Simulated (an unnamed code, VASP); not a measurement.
# Cross-check of HfS2 (1T-HfS2 5 layers, AA) between VASP and the unnamed code

Aim: how closely do two programs agree when they are given the same cell, functional and k mesh? The cell is taken from a series of runs on this material, whose earlier steps may have relaxed, scaled, displaced or heated it; both programs get it as it stands.

Program: the unnamed code. Level of theory: plane waves, with VASP 6.6.1 beside it; PBE with D3(BJ). Results are calculated unless marked as measured.

## Step 1: Set-up

The cell holds 15 atoms: 10 S and 5 Hf. Its edges and angles: a = 3.608 Å, b = 3.608 Å, c = 44.013 Å, α = 90.0°, β = 90.0°, γ = 120.0°. Vacuum lies along c.

## Step 2: VASP: single point, PBE with D3(BJ)

With cell and atoms fixed, the geometry can't cause a difference; cores, projectors, grids and the points listed under the comparison can.

Lines of VASP's logs that name or quote its potential files are left out.

INCAR reads:

```
SYSTEM = HfS2
PREC = Accurate
ENCUT = 400
EDIFF = 1E-06
NELM = 120
ISMEAR = -1
SIGMA = 0.05
LREAL = .FALSE.
ALGO = Normal
GGA = PE
IVDW = 12
NBANDS = 70
LASPH = .TRUE.
LORBIT = 11
LWAVE = .FALSE.
LCHARG = .FALSE.
ISIF = 2
LDIPOL = .TRUE.
IDIPOL = 3
DIPOL = 0.5 0.5 0.5
LVHAR = .TRUE.
GGA_COMPAT = .FALSE.
EFERMI = MIDGAP
NELMDL = -8
KPAR = 4
```

POSCAR reads:

```
HfS2
1.0
    3.6083428838      0.0000000000      0.0000000000
   -1.8041714419      3.1249166029      0.0000000000
    0.0000000000      0.0000000000     44.0134546682
S Hf
10 5
Direct
    0.6666666667      0.3333333333      0.2044829261
    0.3333333333      0.6666666667      0.2707253465
    0.6666666667      0.3333333333      0.3358654904
    0.3333333333      0.6666666667      0.4019975782
    0.6666666667      0.3333333333      0.4669369961
    0.3333333333      0.6666666667      0.5330630039
    0.6666666667      0.3333333333      0.5980024218
    0.3333333333      0.6666666667      0.6641345096
    0.6666666667      0.3333333333      0.7292746535
    0.3333333333      0.6666666667      0.7955170739
    0.0000000000      0.0000000000      0.2376419658
    0.0000000000      0.0000000000      0.3689328898
    0.0000000000      0.0000000000      0.5000000000
    0.0000000000      0.0000000000      0.6310671102
    0.0000000000      0.0000000000      0.7623580342
```

KPOINTS reads:

```
Automatic mesh
0
Gamma
18 18 1
0 0 0
```

PAW data sets: S and Hf_pv (PBE family, release 64).

Started as:

```bash
> mpirun -np 4 vasp_std
```

Numbers of over 12 decimals in the logs are rounded to 6 here.

The program printed:

```text
[banner, memory and clock lines left out]
running    4 mpi-ranks, on    1 nodes
 distrk:  each k-point on    1 cores,    4 groups
 distr:  one band on    1 cores,    1 groups

 POSCAR found type information on POSCAR S Hf
 POSCAR found :  2 types and      15 ions
 LDA part: xc-table for (Slater+PW92), standard interpolation
 POSCAR, INCAR and KPOINTS ok, starting setup
 FFT: planning ... GRIDC
 FFT: planning ... GRID_SOFT
 FFT: planning ... GRID
 WAVECAR not read
 entering main loop
       N       E                     dE             d eps       ncg     rms          rms(c)
DAV:   1     0.642565037409E+03    0.64257E+03   -0.46160E+04  6108   0.110E+03
DAV:   2    -0.586507850309E+02   -0.70122E+03   -0.67533E+03  6542   0.283E+02
DAV:   3    -0.120822222960E+03   -0.62171E+02   -0.61151E+02  6216   0.735E+01
DAV:   4    -0.123216167638E+03   -0.23939E+01   -0.23839E+01  6776   0.158E+01
DAV:   5    -0.123294003400E+03   -0.77836E-01   -0.77752E-01  6616   0.277E+00
DAV:   6    -0.123297102421E+03   -0.30990E-02   -0.30982E-02  7104   0.560E-01
DAV:   7    -0.123297217439E+03   -0.11502E-03   -0.11501E-03  6762   0.980E-02
DAV:   8    -0.123297222238E+03   -0.47993E-05   -0.47990E-05  6266   0.197E-02    0.111E+02
DAV:   9    -0.114829063170E+03    0.84682E+01   -0.25311E+01  5588   0.128E+01    0.785E+01
DAV:  10    -0.114929691319E+03   -0.10063E+00   -0.11873E+01  6066   0.106E+01    0.113E+01
DAV:  11    -0.114397313836E+03    0.53238E+00   -0.23607E+00  5524   0.493E+00    0.661E+00
DAV:  12    -0.114382784136E+03    0.14530E-01   -0.45766E-01  6528   0.187E+00    0.262E+00
DAV:  13    -0.114378625960E+03    0.41582E-02   -0.56171E-02  5728   0.650E-01    0.124E+00
DAV:  14    -0.114377292214E+03    0.13337E-02   -0.12643E-02  5998   0.329E-01    0.378E-01
[...]
DAV:  21    -0.114377684477E+03   -0.48566E-04   -0.60085E-06  5122   0.583E-03    0.179E-02
DAV:  22    -0.114377720053E+03   -0.35577E-04   -0.10544E-06  3676   0.246E-03    0.167E-02
DAV:  23    -0.114377763126E+03   -0.43072E-04   -0.15802E-06  3812   0.292E-03    0.270E-03
DAV:  24    -0.114377771006E+03   -0.78805E-05   -0.40585E-07  3346   0.150E-03    0.392E-03
DAV:  25    -0.114377773548E+03   -0.25418E-05   -0.57945E-08  2704   0.689E-04    0.234E-03
DAV:  26    -0.114377781055E+03   -0.75072E-05   -0.15878E-07  3046   0.907E-04    0.582E-04
DAV:  27    -0.114377783505E+03   -0.24503E-05   -0.16456E-07  3254   0.714E-04    0.100E-03
DAV:  28    -0.114377784364E+03   -0.85833E-06   -0.17942E-08  2632   0.331E-04
   1 F= -.11912887E+03 E0= -.11912887E+03  d E =-.504350E-05
```

From OUTCAR (step 2):

```text
ion  position               nearest neighbor table
   1  0.667  0.333  0.204-  11 2.54  11 2.54  11 2.54
   2  0.333  0.667  0.271-  11 2.54  11 2.54  11 2.54
   3  0.667  0.333  0.336-  12 2.54  12 2.54  12 2.54
   4  0.333  0.667  0.402-  12 2.54  12 2.54  12 2.54
   5  0.667  0.333  0.467-  13 2.54  13 2.54  13 2.54
   6  0.333  0.667  0.533-  13 2.54  13 2.54  13 2.54
   7  0.667  0.333  0.598-  14 2.54  14 2.54  14 2.54
   8  0.333  0.667  0.664-  14 2.54  14 2.54  14 2.54
   9  0.667  0.333  0.729-  15 2.54  15 2.54  15 2.54
  10  0.333  0.667  0.796-  15 2.54  15 2.54  15 2.54
  11  0.000  0.000  0.238-   2 2.54   2 2.54   2 2.54   1 2.54   1 2.54   1 2.54
  12  0.000  0.000  0.369-   4 2.54   4 2.54   4 2.54   3 2.54   3 2.54   3 2.54
  13  0.000  0.000  0.500-   5 2.54   6 2.54   6 2.54   5 2.54   5 2.54   6 2.54
  14  0.000  0.000  0.631-   7 2.54   7 2.54   7 2.54   8 2.54   8 2.54   8 2.54
  15  0.000  0.000  0.762-   9 2.54   9 2.54   9 2.54  10 2.54  10 2.54  10 2.54

  LATTYP: Found a hexagonal cell.
 ALAT       =     3.6083428838
 C/A-ratio  =    12.1976918729

 Subroutine GETGRP returns: Found 12 space group operations
 (whereof 12 operations were pure point group operations)

The static configuration has the point symmetry D_3d.

 Found     37 irreducible k-points:

   k-points           NKPTS =     37   k-points in BZ     NKDIM =     37   number of bands    NBANDS=     70

   dimension x,y,z NGX =    24 NGY =   24 NGZ =  288
   dimension x,y,z NGXF=    48 NGYF=   48 NGZF=  576

   ENCUT  =  400.0 eV  29.40 Ry    5.42 a.u.   5.88  5.88 71.77*2*pi/ulx,y,z

   NELECT =     110.0000    total number of electrons

 k-points in reciprocal lattice and weights: Automatic mesh
   0.00000000  0.00000000  0.00000000       0.003
   0.05555556  0.00000000  0.00000000       0.019
   0.11111111  0.00000000  0.00000000       0.019
   0.16666667  0.00000000  0.00000000       0.019
   0.22222222 -0.00000000  0.00000000       0.019
   0.27777778  0.00000000  0.00000000       0.019
   0.33333333  0.00000000  0.00000000       0.019
   0.38888889  0.00000000  0.00000000       0.019
   0.44444444 -0.00000000  0.00000000       0.019
[...]
0.33333333  0.27777778  0.00000000       0.037
   0.33333333  0.33333333  0.00000000       0.006

 dipolmoment           0.000000      0.000000     -0.000000 electrons x Angstroem

 average (electrostatic) potential at core
       1 -90.2762       2 -90.3300       3 -90.3333       4 -90.3347       5 -90.3349
       6 -90.3349       7 -90.3347       8 -90.3333       9 -90.3300      10 -90.2762
      11 -42.3247      12 -42.3230      13 -42.3229      14 -42.3230      15 -42.3247

 E-fermi :   0.7041

 k-point     1 :       0.0000    0.0000    0.0000
  band No.  band energies     occupation
    ...
     51       0.1076      1.99999
     52       0.1076      1.99999
     53       0.1275      1.99998
     54       0.1275      1.99998
     55       0.1522      1.99997
     56       2.1320      0.00000
     57       2.1320      0.00000
     58       2.1470      0.00000
     59       2.1470      0.00000
     60       2.1646      0.00000
    ...

 k-point     2 :       0.0556    0.0000    0.0000
  band No.  band energies     occupation
    ...
     51      -0.0834      2.00000
     52      -0.0314      2.00000
     53       0.0152      2.00000
     54       0.0384      2.00000
     55       0.1727      1.99995
     56       2.1522      0.00000
     57       2.1694      0.00000
     58       2.1898      0.00000
     59       2.2061      0.00000
     60       2.2124      0.00000
    ...

 k-point     3 :       0.1111    0.0000    0.0000
  band No.  band energies     occupation
    ...
     51      -0.2577      2.00000
     52      -0.2054      2.00000
     53      -0.1769      2.00000
     54      -0.0937      2.00000
     55       0.1681      1.99996
     56       2.1125      0.00000
     57       2.1318      0.00000
     58       2.1528      0.00000
     59       2.1670      0.00000
     60       2.1705      0.00000
    ...

 Edisp (eV)   -4.75108

  Total      -1.27271    -1.27271    -1.03654     0.00000     0.00000     0.00000
  in kB      -4.10874    -4.10874    -3.34629     0.00000     0.00000     0.00000
  external pressure =       -3.85 kB  Pullay stress =        0.00 kB

  energy-cutoff  :      400.00
  volume of cell :      496.29
      direct lattice vectors                 reciprocal lattice vectors
     3.608342884  0.000000000  0.000000000     0.277135525  0.160004270  0.000000000
    -1.804171442  3.124916603  0.000000000     0.000000000  0.320008540  0.000000000
     0.000000000  0.000000000 44.013454668     0.000000000  0.000000000  0.022720325

 POSITION                                       TOTAL-FORCE (eV/Angst)
 -----------------------------------------------------------------------------------
      1.80417      1.04164      9.00000         0.000000      0.000000      0.063506
     -0.00000      2.08328     11.91556        -0.000000     -0.000000     -0.063594
      1.80417      1.04164     14.78260        -0.000000      0.000000      0.063100
     -0.00000      2.08328     17.69330         0.000000     -0.000000     -0.062940
      1.80417      1.04164     20.55151        -0.000000     -0.000000      0.062658
     -0.00000      2.08328     23.46194        -0.000000      0.000000     -0.062658
      1.80417      1.04164     26.32015         0.000000      0.000000      0.062940
     -0.00000      2.08328     29.23085        -0.000000     -0.000000     -0.063100
      1.80417      1.04164     32.09790         0.000000      0.000000      0.063594
     -0.00000      2.08328     35.01345         0.000000     -0.000000     -0.063506
      0.00000      0.00000     10.45944        -0.000000     -0.000000     -0.001218
      0.00000      0.00000     16.23801        -0.000000      0.000000      0.000044
      0.00000      0.00000     22.00673        -0.000000      0.000000     -0.000000
      0.00000      0.00000     27.77544        -0.000000     -0.000000     -0.000044
      0.00000      0.00000     33.55401        -0.000000      0.000000      0.001218
 -----------------------------------------------------------------------------------
    total drift:                               -0.000000      0.000000     -0.000000

  FREE ENERGIE OF THE ION-ELECTRON SYSTEM (eV)
  ---------------------------------------------------
  free  energy   TOTEN  =      -119.1288675939 eV

  energy  without entropy=     -119.1288625504  energy(sigma->0) =     -119.12886507

 vacuum level on the upper side and lower side of the slab         6.440         6.440

 total charge
# of ion       s       p       d       tot
------------------------------------------
    1        1.342   2.428   0.000   3.770
    2        1.343   2.428   0.000   3.771
    3        1.343   2.427   0.000   3.771
    4        1.343   2.427   0.000   3.771
    5        1.343   2.428   0.000   3.771
    6        1.343   2.428   0.000   3.771
    7        1.343   2.427   0.000   3.771
    8        1.343   2.427   0.000   3.771
    9        1.343   2.428   0.000   3.771
   10        1.342   2.428   0.000   3.770
   11        0.312   6.529   1.442   8.283
   12        0.311   6.530   1.447   8.288
   13        0.311   6.530   1.448   8.289
   14        0.311   6.530   1.447   8.288
   15        0.312   6.529   1.442   8.283
--------------------------------------------------
tot         14.989  56.923   7.227  79.139

[... 3 further parts left out ...]
```

(Continued in part 2 of 2.)

[Lines on the potential files, build, host, timing and source positions are cut from VASP's logs without a mark.]

[Logs are printed without paths, hosts, clocks, repeated set-up lines and the standing remarks that a program may print on its own settings, such as how far it seeks lower states.]

[Hosts, paths, dates, database ids (printed as entryN), source tags and the programs' standing remarks are cut or masked in the printed files.]

[VASP runs that did not converge can be left out without a line of their own.]
